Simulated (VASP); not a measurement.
# LaSb (F-43m) in VASP: notebook

The runs below take LaSb through single point, with r2SCAN+rVV10, PBEsol.

Everything below comes from runs of VASP 6.6.1. Logs are shortened: lines on timing, memory, paths and dates and some standing lists are left out, and cuts for length are marked.

**1. The cell of the first run**

It takes space group F-43m (No. 216, cubic). The conventional cell has a = 7.243 Å, b = 7.243 Å, c = 7.243 Å, α = 90.00°, β = 90.00°, γ = 90.00°. Within 4.1 Å of La (site symmetry -43m) lie 4 Sb at 3.14 Å. Within 4.1 Å of Sb (site symmetry -43m) lie 4 La at 3.14 Å.

**2. Single point, r2SCAN+rVV10**

The input, POSCAR:

```
LaSb
1.0
    0.0000000000      3.6214040986      3.6214040986
    3.6214040986      0.0000000000      3.6214040986
    3.6214040986      3.6214040986      0.0000000000
La Sb
1 1
Direct
    0.0000000000      0.0000000000      0.0000000000
    0.2500000000      0.2500000000      0.2500000000
```

The input, INCAR.step1:

```
SYSTEM = LaSb
  ALGO = Normal
  EDIFF = 1E-5
  ENCUT = 550
  GGA = PE
  GGA_COMPAT = .False.
  ISMEAR = -1
  LASPH = .True.
  LCHARG = .False.
  LMAXMIX = 6
  LREAL = .False.
  LWAVE = .True.
  NBANDS = 15
  NELM = 200
  PREC = Accurate
  SIGMA = 0.03
```

The input, INCAR.step2:

```
SYSTEM = LaSb
  ALGO = Normal
  BPARAM = 11.95
  CPARAM = 0.0093
  EDIFF = 1E-6
  ENCUT = 550
  GGA_COMPAT = .False.
  ISIF = 2
  ISMEAR = -1
  ISTART = 1
  IVDW_NL = 2
  LASPH = .True.
  LCHARG = .False.
  LMAXMIX = 6
  LMIXTAU = .True.
  LREAL = .False.
  LUSE_VDW = .True.
  LWAVE = .False.
  METAGGA = R2SCAN
  NBANDS = 15
  NELM = 200
  PREC = Accurate
  SIGMA = 0.03
```

The input, KPOINTS:

```
k-points
0
Gamma
  8 8 8
  0 0 0
```

Potentials or basis: VASP PAW PBE potentials, release 64 (La, Sb).

Command:

```bash
cat potpaw_PBE.64/La/POTCAR potpaw_PBE.64/Sb/POTCAR > POTCAR
cp INCAR.step1 INCAR
mpirun -np 1 vasp_std > vasp.out
cp INCAR.step2 INCAR
mpirun -np 1 vasp_std > vasp.out
```

OUTCAR:

```text
SYSTEM = LaSb
   BPARAM = 11.95
   EDIFF = 1E-6
   ENCUT = 550
   ISIF = 2
   ISMEAR = -1
   ISTART = 1
   IVDW_NL = 2
   LASPH = .True.
   LREAL = .False.
   METAGGA = R2SCAN
   NELM = 200
   PREC = Accurate

 ion  position               nearest neighbor table
   1  0.000  0.000  0.000-   2 3.14   2 3.14   2 3.14   2 3.14
   2  0.250  0.250  0.250-   1 3.14   1 3.14   1 3.14   1 3.14

  LATTYP: Found a face centered cubic cell.
 ALAT       =     7.2428081972

  Lattice vectors:

 A1 = (   0.0000000000,   3.6214040986,   3.6214040986)
 A2 = (   3.6214040986,   0.0000000000,   3.6214040986)
 A3 = (   3.6214040986,   3.6214040986,   0.0000000000)

Analysis of symmetry for initial positions (statically):
=====================================================================
 Subroutine PRICEL returns:
 Original cell was already a primitive cell.

 Routine SETGRP: Setting up the symmetry group for a
 face centered cubic supercell.

 Subroutine GETGRP returns: Found 24 space group operations
 (whereof 24 operations were pure point group operations)
 out of a pool of 48 trial point group operations.

The static configuration has the point symmetry T_d .

Analysis of symmetry for dynamics (positions and initial velocities):
=====================================================================
 Subroutine PRICEL returns:
 Original cell was already a primitive cell.

 Routine SETGRP: Setting up the symmetry group for a
 face centered cubic supercell.

 Subroutine GETGRP returns: Found 24 space group operations
 (whereof 24 operations were pure point group operations)
 out of a pool of 48 trial point group operations.

The dynamic configuration has the point symmetry T_d .

 Subroutine INISYM returns: Found 24 space group operations
 (whereof 24 operations are pure point group operations),
 and found     1 'primitive' translations

----------------------------------------------------------------------------------------

                                     Primitive cell

  volume of cell :      94.9863

  direct lattice vectors                    reciprocal lattice vectors
     0.000000000  3.621404099  3.621404099    -0.138067994  0.138067994  0.138067994
     3.621404099  0.000000000  3.621404099     0.138067994 -0.138067994  0.138067994
     3.621404099  3.621404099  0.000000000     0.138067994  0.138067994 -0.138067994

  length of vectors
     5.121438791  5.121438791  5.121438791     0.239140781  0.239140781  0.239140781

  position of ions in fractional coordinates (direct lattice)
     0.000000000  0.000000000  0.000000000
     0.250000000  0.250000000  0.250000000

  ion indices of the primitive-cell ions
   primitive index   ion index
                 1           1
                 2           2

----------------------------------------------------------------------------------------

 KPOINTS: k-points

Automatic generation of k-mesh.
 Grid dimensions read from file:
 generate k-points for:    8    8    8

 Generating k-lattice:

  Cartesian coordinates                     Fractional coordinates (reciprocal lattice)
    -0.017258499  0.017258499  0.017258499     0.125000000  0.000000000  0.000000000
     0.017258499 -0.017258499  0.017258499     0.000000000  0.125000000  0.000000000
     0.017258499  0.017258499 -0.017258499     0.000000000  0.000000000  0.125000000

  Length of vectors
     0.029892598  0.029892598  0.029892598

  Shift w.r.t. Gamma in fractional coordinates (k-lattice)
     0.000000000  0.000000000  0.000000000

 Subroutine IBZKPT returns following result:
 ===========================================

 Found     29 irreducible k-points:

 Following reciprocal coordinates:
            Coordinates               Weight
  0.000000  0.000000  0.000000      1.000000
  0.125000  0.000000  0.000000      8.000000
  0.250000  0.000000  0.000000      8.000000
  0.375000  0.000000  0.000000      8.000000
  0.500000  0.000000  0.000000      4.000000
  0.125000  0.125000  0.000000      6.000000
[... 16 lines left out ...]
  0.500000  0.250000  0.125000     48.000000
 -0.375000  0.250000  0.125000     24.000000
 [... further k-points ...]
   k-points           NKPTS =     29   k-points in BZ     NKDIM =     29   number of bands    NBANDS=     15
   number of dos      NEDOS =    301   number of ions     NIONS =      2
   total plane-waves  NPLWV =  64000
   dimension x,y,z NGX =    40 NGY =   40 NGZ =   40
   dimension x,y,z NGXF=    80 NGYF=   80 NGZF=   80
   ions per type =               1   1
   NGX,Y,Z   is equivalent  to a cutoff of  12.98, 12.98, 12.98 a.u.
   NGXF,Y,Z  is equivalent  to a cutoff of  25.97, 25.97, 25.97 a.u.
 SYSTEM =  LaSb
   PREC   = accura    normal or accurate (medium, high low for compatibility)
   ISTART =      1    job   : 0-new  1-cont  2-samecut
   ICHARG =      0    charge: 1-file 2-atom 10-const
   ISPIN  =      1    spin polarized calculation?
   LNONCOLLINEAR =      F non collinear calculations
   LSORBIT =      F    spin-orbit coupling
   LASPH  =      T    aspherical Exc in radial PAW
   ENCUT  =  550.0 eV  40.42 Ry    6.36 a.u.   9.79  9.79  9.79*2*pi/ulx,y,z
   NELM   =    200;   NELMIN=  2; NELMDL=  0     # of ELM steps
   EDIFF  = 0.1E-05   stopping-criterion for ELM
   LREAL  =      F    real-space projection
   EDIFFG = 0.1E-04   stopping-criterion for IOM
   NSW    =      0    number of steps for IOM
   IBRION =     -1    ionic relax: 0-MD 1-quasi-New 2-CG
   NFREE  =      0    steps in history (QN), initial steepest desc. (CG)
   ISIF   =      2    stress and relaxation
   ISYM   =      2    0-nonsym 1-usesym 2-fastsym
   POTIM  = 0.5000    time-step for ionic-motion
   TEBEG  =    0.0;   TEEND  =   0.0 temperature during run
   PSTRESS=    0.0 pullay stress
   NELECT =      16.0000    total number of electrons
   NUPDOWN=      -1.0000    fix difference up-down
   EMIN   =  10.00;   EMAX   =-10.00  energy-range for DOS
   EFERMI =   0.00;   METHOD = LEGACY
   ISMEAR =    -1;   SIGMA  =   0.03  broadening in eV -4-tet -1-fermi 0-gaus
   EFERMI_NEDOS =   21; number of points for ismear=-14 and -15
   IALGO  =     38    algorithm
   IMIX   =      4    mixing-type and parameters
     AMIX     =   0.40;   BMIX     =  1.00
     AMIX_MAG =   1.60;   BMIX_MAG =  1.00
  volume/ion in A,a.u.               =      47.49       320.50
  Fermi-wavevector in a.u.,A,eV,Ry     =   0.904124  1.708546 11.121941  0.817440
  Thomas-Fermi vector in A             =   2.027532
   LORBIT       =      0    0 simple, 1 ext, 2 COOP (PROOUT), +10 PAW based schemes
   METAGGA = R2SCAN    functional components
   LHFCALC =     F    Hartree Fock is set to
   AEXX    =    0.0000 exact exchange contribution
   IVDW_NL    =     2    kernel type
   BPARAM     =11.9500
   IVDW    =     0    specifies the selected vdW correction
   LEPSILON=     F    determine dielectric tensor
   LRPA    =     F    only Hartree local field effects (RPA)
 non-spin polarized calculation
  energy-cutoff  :      550.00
  volume of cell :       94.99
 maximum number of plane-waves:      2797
   NGX = 19   NGY = 19   NGZ = 19

 number of electron      16.0000000 magnetization

 Free energy of the ion-electron system (eV)
  ---------------------------------------------------
  ext. energy  EPLUGINS =         0.00000000
  ---------------------------------------------------
  free energy    TOTEN  =       -56.89443491 eV

  energy without entropy =      -56.89443491  energy(sigma->0) =      -56.89443491

 E-fermi :   3.9398     XC(G=0):  -8.2454

 val. band max:        3.2478480830   @ k =  -0.2500   0.5000   0.2500
 cond. band min:       4.7162390131   @ k =  -0.2500   0.5000   0.2500
 fundamental gap:      1.4683909301
 Fermi energy:         3.9397828804

 k-point     1 :       0.0000    0.0000    0.0000
  band No.  band energies     occupation
      1     -30.3102      2.00000
      2     -13.5339      2.00000
      3     -13.5339      2.00000
      4     -13.5339      2.00000
      5      -4.8209      2.00000
      6       2.2813      2.00000
      7       2.2813      2.00000
      8       2.2813      2.00000
      9       5.2657      0.00000
     10       5.9552      0.00000
     11       5.9552      0.00000
     12       5.9552      0.00000
     13       6.0610      0.00000
     14       6.0610      0.00000
     15       6.0610      0.00000

 k-point     2 :       0.1250    0.0000    0.0000
  band No.  band energies     occupation
      1     -30.3094      2.00000
      2     -13.5547      2.00000
      3     -13.5365      2.00000
      4     -13.5365      2.00000
      5      -4.7501      2.00000
      6       2.1547      2.00000
      7       2.3365      2.00000
      8       2.3365      2.00000
      9       5.4524      0.00000
     10       5.8705      0.00000
     11       5.8705      0.00000
     12       5.9472      0.00000
     13       6.0259      0.00000
     14       6.0259      0.00000
     15       6.0617      0.00000

 k-point     3 :       0.2500    0.0000    0.0000
  band No.  band energies     occupation
      1     -30.3074      2.00000
      2     -13.6042      2.00000
      3     -13.5428      2.00000
      4     -13.5428      2.00000
      5      -4.5806      2.00000
      6       1.9826      2.00000
      7       2.4633      2.00000
      8       2.4633      2.00000
      9       5.6731      0.00000
     10       5.7771      0.00000
     11       5.7771      0.00000
     12       5.9325      0.00000
     13       6.0237      0.00000
     14       6.0237      0.00000
     15       6.0635      0.00000
[... 343 lines left out ...]
 k-point    23 :       0.5000    0.2500    0.1250
  band No.  band energies     occupation
      1     -30.3043      2.00000
      2     -13.6519      2.00000
      3     -13.5756      2.00000
      4     -13.5574      2.00000
      5      -4.3183      2.00000
      6       1.9764      2.00000
      7       2.5200      2.00000
      8       2.8038      2.00000
      9       5.3277      0.00000
     10       5.7319      0.00000
     11       5.8935      0.00000
     12       5.9357      0.00000
     13       6.0085      0.00000
     14       6.0403      0.00000
     15       6.0957      0.00000

 k-point    24 :      -0.3750    0.2500    0.1250
  band No.  band energies     occupation
      1     -30.3037      2.00000
      2     -13.6642      2.00000
      3     -13.5799      2.00000
      4     -13.5610      2.00000
      5      -4.2634      2.00000
      6       2.1479      2.00000
      7       2.4034      2.00000
      8       2.8664      2.00000
      9       5.2160      0.00000
     10       5.7768      0.00000
     11       5.8738      0.00000
     12       5.9286      0.00000
     13       6.0107      0.00000
     14       6.0386      0.00000
     15       6.0938      0.00000

 [... further k-points ...]

------------------------ aborting loop because EDIFF is reached ----------------------------------------

  FORCE on cell =-STRESS in cart. coord.  units (eV):
  Direction    XX          YY          ZZ          XY          YZ          ZX
  --------------------------------------------------------------------------------------
  -------------------------------------------------------------------------------------
  Total        0.0676494      0.0676494      0.0676494     -0.0000000      0.0000000     -0.0000000
  in kB        1.1410726      1.1410726      1.1410726     -0.0000000      0.0000000     -0.0000000
  external PRESSURE =       1.1410726 kB  Pullay stress =       0.0000000 kB

 VOLUME and BASIS-vectors are now :
 -----------------------------------------------------------------------------
  energy-cutoff  :      550.00
  volume of cell :       94.99
      direct lattice vectors                 reciprocal lattice vectors
     0.000000000  3.621404099  3.621404099    -0.138067994  0.138067994  0.138067994
     3.621404099  0.000000000  3.621404099     0.138067994 -0.138067994  0.138067994
     3.621404099  3.621404099  0.000000000     0.138067994  0.138067994 -0.138067994

 POSITION                                       TOTAL-FORCE (eV/Angst)
 -----------------------------------------------------------------------------------
      0.00000      0.00000      0.00000         0.000000      0.000000      0.000000
      1.81070      1.81070      1.81070        -0.000000     -0.000000     -0.000000
 -----------------------------------------------------------------------------------
    total drift:                               -0.000000      0.000000      0.000000

  FREE ENERGIE OF THE ION-ELECTRON SYSTEM (eV)
  ---------------------------------------------------
  free  energy   TOTEN  =       -56.8944349077 eV

  energy  without entropy=      -56.8944349077  energy(sigma->0) =      -56.89443491
```

Wall time 5.8 min (1 thread of Intel Xeon (Emerald Rapids), shared host); peak memory 0.53 GiB.

Results:

```yaml
Free_energy: -56.8944 eV
Pressure: 0.1 GPa
Band_gap_on_the_k_mesh: 1.47 eV
```

Levels at points of the mesh, in eV from the valence-band top:
```
           k point  band 6  band 7  band 8  band 9  band 10  band 11
(0.00, 0.00, 0.00)   -0.97   -0.97   -0.97    2.02     2.71     2.71
(0.50, 0.00, 0.00)   -1.24   -0.63   -0.63    2.45     2.59     2.59
(0.50, 0.50, 0.00)   -1.72   -0.02   -0.02    1.54     2.54     2.66
```

Caveat: the structure was generated, so it needn't be the stable form of LaSb; the PAW data sets were made with another functional, which shifts forces and pressure a little; spin-orbit coupling is left out, which moves the levels of the heavy elements. A k mesh can miss the band edges.

**3. Single point, PBEsol**

This run uses another cell than the first one, of 46.29 Å³/atom.

The input, INCAR:

```
SYSTEM = LaSb
PREC = Accurate
ENCUT = 500
EDIFF = 1E-6
ISMEAR = -1
SIGMA = 0.03
LREAL = .FALSE.
LASPH = .TRUE.
NELM = 200
ALGO = Normal
ISIF = 2
LWAVE = .FALSE.
LCHARG = .TRUE.
GGA = PS
LELF = .TRUE.
LVHAR = .TRUE.
NBANDS = 15
GGA_COMPAT = .FALSE.
LMAXMIX = 6
```

The input, KPOINTS:

```
Automatic mesh
0
G
  6 6 6
  0 0 0
```

The input, POSCAR:

```
LaSb
1.0
    0.0000000000      3.5904396443      3.5904396443
    3.5904396443      0.0000000000      3.5904396443
    3.5904396443      3.5904396443      0.0000000000
La Sb
1 1
Direct
    0.0000000000      0.0000000000      0.0000000000
    0.2500000000      0.2500000000      0.2500000000
```

Potentials or basis: VASP PAW PBE potentials, release 64 (La, Sb).

Command:

```bash
cat potpaw_PBE.64/La/POTCAR potpaw_PBE.64/Sb/POTCAR > POTCAR
mpirun -np 1 vasp_std > vasp.out
```

It took 37 s on 1 thread of Intel Xeon 8481C, shared host; peak memory 0.25 GiB.

Results (log left out):

| Quantity | Value |
| --- | --- |
| Free energy | -11.1301 eV |
| Pressure | 0.0 GPa |
| Band gap on the k mesh | 1.21 eV |

Levels at points of the mesh, in eV from the valence-band top:
```
           k point  band 6  band 7  band 8  band 9  band 10  band 11
(0.00, 0.00, 0.00)   -1.00   -1.00   -1.00    1.60     2.32     2.32
(0.50, 0.00, 0.00)   -1.29   -0.67   -0.67    2.10     2.19     2.21
(0.50, 0.50, 0.00)   -1.81   -0.02   -0.02    1.27     2.16     2.27
```

Caveat: the structure was generated, so it needn't be the stable form of LaSb; the PAW data sets were made with another functional, which shifts forces and pressure a little; spin-orbit coupling is left out, which moves the levels of the heavy elements. A k mesh can miss the band edges.
